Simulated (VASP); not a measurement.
Input:

```
CELL_PARAMETERS angstrom
      3.62772     0.00000     0.00000
     -1.20924     3.42025     0.00000
      0.00000     0.00000    29.55985
ATOMIC_POSITIONS crystal
  Na 0.50000 0.50000 0.29959
  Na 0.00000 0.00000 0.39980
  Na 0.50000 0.50000 0.50000
  Na 0.00000 0.00000 0.60020
  Na 0.50000 0.50000 0.70041
```

Computed with PBE GGA, VASP's PBE PAW potentials (set 64) (plane waves; VASP). Settings: PREC = Normal, EDIFF = 1E-5, 400 eV cut-off, 8×8×1 Γ-centred mesh, first-order Methfessel-Paxton smearing of 0.10 eV, potentials Na_pv.

**Question.** Predict the energy per atom (σ→0), band gap (on the k-mesh) with the smallest direct gap where there is one.

**Answer.** 
```yaml
band gap (on the k-mesh): none (metal, semimetal or under 0.01 eV)
energy per atom (σ→0): -1.243 eV/atom
```

The absolute energy has meaning only against runs of the same code, potentials and settings.

The cell is a thin slab with vacuum, built from Na (bcc): (110) face.
